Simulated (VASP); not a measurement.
A convergence study with VASP on Sb2Te3 (space group no. 166 when undisturbed): a few settings are varied, all else stays as given below, so the limit is that of these other settings. One atom is moved off its site, so that forces are finite.

```yaml
crystal:
  lattice:
    - [10.19685, -2.12361, 0.00000]
    - [10.19685, 2.12361, 0.00000]
    - [9.75459, 0.00000, 3.65151]
  atoms:
    - { symbol: Sb, position: [0.40065, 0.40065, 0.40065] }
    - { symbol: Sb, position: [0.60100, 0.60100, 0.60100] }
    - { symbol: Te, position: [0.00000, 0.00000, 0.00000] }
    - { symbol: Te, position: [0.21300, 0.21300, 0.21300] }
    - { symbol: Te, position: [0.78700, 0.78700, 0.78700] }
```

These are PBE GGA, VASP's PBE PAW potentials (set 64) (plane waves; VASP 6.6.1) values and carry that method's errors. The last row used: 300 eV cut-off, 7×7×7 Γ-centred mesh, Fermi-Dirac smearing of 0.020 eV, potentials Sb Te.

Unless said otherwise, spin-orbit coupling is left out, though it shifts the bands of the heavy elements here. Gaps are read on the run's mesh, which can miss a band edge.

```csv
setting,E (eV/atom),pressure (GPa),largest force (eV/Å),gap on the mesh (eV),irreducible k-points
EDIFF = 1E-01,-3.6444,3.10,0.865,0.137,44
EDIFF = 1E-02,-3.6432,3.41,0.835,0.130,44
EDIFF = 1E-03,-3.6432,3.43,0.832,0.130,44
EDIFF = 1E-04,-3.6433,3.45,0.841,0.131,44
EDIFF = 1E-05,-3.6433,3.46,0.839,0.131,44
EDIFF = 1E-06,-3.6433,3.45,0.839,0.131,44
EDIFF = 1E-07,-3.6433,3.45,0.839,0.131,44
EDIFF = 1E-08,-3.6433,3.45,0.839,0.131,44
EDIFF = 1E-10,-3.6433,3.45,0.839,0.131,44
```

Left out are rungs that failed or repeat a setting and relaxations that didn't move; long series are thinned to 24 rows.

The structure is a typed Sb2Te3 crystal (space group no. 166). The cell was not relaxed at this level, it is distorted from the ideal structure.
